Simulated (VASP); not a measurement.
Given:

```yaml
crystal:
  lattice:
    - [7.24888, 0.00000, 0.00000]
    - [0.00000, 7.24888, 0.00000]
    - [0.00000, 0.00000, 7.24888]
  atoms:
    - { symbol: B, position: [0.49906, 0.99878, 0.99795] }
    - { symbol: B, position: [0.75105, 0.24966, 0.99829] }
    - { symbol: B, position: [0.75088, 0.00053, 0.24860] }
    - { symbol: B, position: [0.99998, 0.00070, 0.00001] }
    - { symbol: B, position: [0.24954, 0.24916, 0.99842] }
    - { symbol: B, position: [0.49986, 0.50082, 0.99871] }
    - { symbol: B, position: [0.75148, 0.75103, 0.99850] }
    - { symbol: B, position: [0.25020, 0.99996, 0.24789] }
    - { symbol: B, position: [0.49242, 0.24050, 0.23294] }
    - { symbol: B, position: [0.75964, 0.50774, 0.23339] }
    - { symbol: B, position: [0.50023, 0.00226, 0.49935] }
    - { symbol: B, position: [0.78369, 0.21695, 0.53135] }
    - { symbol: B, position: [0.75211, 0.00000, 0.74943] }
    - { symbol: B, position: [0.00185, 0.50162, 0.99801] }
    - { symbol: B, position: [0.24980, 0.75089, 0.00064] }
    - { symbol: B, position: [0.00007, 0.24984, 0.24862] }
    - { symbol: B, position: [0.25010, 0.49830, 0.25094] }
    - { symbol: B, position: [0.50239, 0.75054, 0.25092] }
    - { symbol: B, position: [0.00050, 0.00018, 0.50084] }
    - { symbol: B, position: [0.25150, 0.25227, 0.49719] }
    - { symbol: B, position: [0.74844, 0.74919, 0.49722] }
    - { symbol: B, position: [0.25076, 0.00232, 0.74911] }
    - { symbol: B, position: [0.50155, 0.25132, 0.74909] }
    - { symbol: B, position: [0.74936, 0.49915, 0.74910] }
    - { symbol: B, position: [0.00058, 0.75037, 0.24790] }
    - { symbol: B, position: [0.99838, 0.50052, 0.49934] }
    - { symbol: B, position: [0.24721, 0.75349, 0.50354] }
    - { symbol: B, position: [0.00065, 0.24854, 0.74936] }
    - { symbol: B, position: [0.24649, 0.50482, 0.75287] }
    - { symbol: B, position: [0.49588, 0.75417, 0.75290] }
    - { symbol: B, position: [0.99838, 0.74999, 0.74916] }
    - { symbol: N, position: [0.62565, 0.12521, 0.12292] }
    - { symbol: N, position: [0.87546, 0.37503, 0.12295] }
    - { symbol: N, position: [0.87693, 0.12373, 0.37197] }
    - { symbol: N, position: [0.12577, 0.12539, 0.12441] }
    - { symbol: N, position: [0.37665, 0.37656, 0.12494] }
    - { symbol: N, position: [0.62411, 0.62401, 0.12493] }
    - { symbol: N, position: [0.87528, 0.87485, 0.12439] }
    - { symbol: N, position: [0.37950, 0.12993, 0.37373] }
    - { symbol: N, position: [0.87071, 0.62118, 0.37377] }
    - { symbol: N, position: [0.62330, 0.12522, 0.62529] }
    - { symbol: N, position: [0.87543, 0.37741, 0.62523] }
    - { symbol: N, position: [0.87589, 0.12480, 0.87530] }
    - { symbol: N, position: [0.12626, 0.62517, 0.12592] }
    - { symbol: N, position: [0.37550, 0.87440, 0.12590] }
    - { symbol: N, position: [0.12488, 0.37552, 0.37438] }
    - { symbol: N, position: [0.37733, 0.62339, 0.38155] }
    - { symbol: N, position: [0.62520, 0.87579, 0.37437] }
    - { symbol: N, position: [0.12818, 0.12702, 0.62377] }
    - { symbol: N, position: [0.37667, 0.38348, 0.62296] }
    - { symbol: N, position: [0.61722, 0.62405, 0.62302] }
    - { symbol: N, position: [0.87369, 0.87255, 0.62382] }
    - { symbol: N, position: [0.37547, 0.12686, 0.87360] }
    - { symbol: N, position: [0.62510, 0.37559, 0.87381] }
    - { symbol: N, position: [0.87385, 0.62520, 0.87362] }
    - { symbol: N, position: [0.12618, 0.87445, 0.37470] }
    - { symbol: N, position: [0.12348, 0.62615, 0.62473] }
    - { symbol: N, position: [0.37456, 0.87720, 0.62470] }
    - { symbol: N, position: [0.12623, 0.37598, 0.87479] }
    - { symbol: N, position: [0.37395, 0.62670, 0.87554] }
    - { symbol: N, position: [0.62471, 0.87442, 0.87483] }
    - { symbol: N, position: [0.12493, 0.87580, 0.87453] }
    - { symbol: C, position: [0.48175, 0.51898, 0.51833] }
```
Cell charge +1.

The numbers are results of HSE06 screened hybrid, VASP's PBE PAW potentials (set 64) (plane waves; VASP), not measurements. Run with PREC = Normal, LREAL = Auto, ISYM = 0, NELECT = 251.0, EDIFF = 1E-5, 400 eV cut-off, 1×1×1 Γ-centred mesh, Gaussian smearing of 0.050 eV, potentials B N C. Starting moments (MAGMOM): 63*0.0476. The cell's moment is fixed (NUPDOWN = 3).

The cell is charged, with a uniform compensating background. The supercell is sampled at Γ alone, which is coarse: total energies, pressure and levels can be off, energies of defects by several tenths of an eV.

Q: Predict the cell moment, energy per atom (σ→0), largest force.

A: 
```json
{
 "cell_moment": "3.00 μB",
 "energy per atom (σ→0)": "-10.139 eV/atom",
 "largest_force": "0.209 eV/Å"
}
```

Q: Give the moment on each site (PAW-sphere projection).

A: 
| site | moment (μB) |
|---|---|
| B1 | 0.01 |
| B2 | 0.01 |
| B3 | 0.01 |
| B4 | 0.01 |
| B5 | 0.01 |
| B6 | 0.01 |
| B7 | 0.01 |
| B8 | 0.01 |
| B9 | 0.18 |
| B10 | 0.18 |
| B11 | 0.01 |
| B12 | 0.28 |
| B13 | 0.01 |
| B14 | 0.01 |
| B15 | 0.00 |
| B16 | 0.01 |
| B17 | 0.00 |
| B18 | 0.00 |
| B19 | 0.01 |
| B20 | 0.01 |
| B21 | 0.01 |
| B22 | 0.00 |
| B23 | 0.01 |
| B24 | 0.01 |
| B25 | 0.01 |
| B26 | 0.01 |
| B27 | 0.03 |
| B28 | 0.01 |
| B29 | 0.03 |
| B30 | 0.03 |
| B31 | 0.00 |
| N32 | 0.01 |
| N33 | 0.01 |
| N34 | 0.00 |
| N35 | 0.00 |
| N36 | 0.01 |
| N37 | 0.01 |
| N38 | 0.00 |
| N39 | 0.00 |
| N40 | 0.00 |
| N41 | 0.00 |
| N42 | 0.00 |
| N43 | 0.00 |
| N44 | 0.00 |
| N45 | 0.00 |
| N46 | 0.00 |
| N47 | 0.02 |
| N48 | 0.00 |
| N49 | 0.00 |
| N50 | 0.02 |
| N51 | 0.02 |
| N52 | 0.00 |
| N53 | 0.00 |
| N54 | 0.00 |
| N55 | 0.00 |
| N56 | 0.02 |
| N57 | 0.00 |
| N58 | 0.00 |
| N59 | 0.02 |
| N60 | 0.00 |
| N61 | 0.02 |
| N62 | 0.01 |
| C63 | 0.48 |

The cell is a supercell with a defect, built from BN (zinc blende): C_B-vac_N, charge +1. The cell's shape comes from a PBE relaxation.
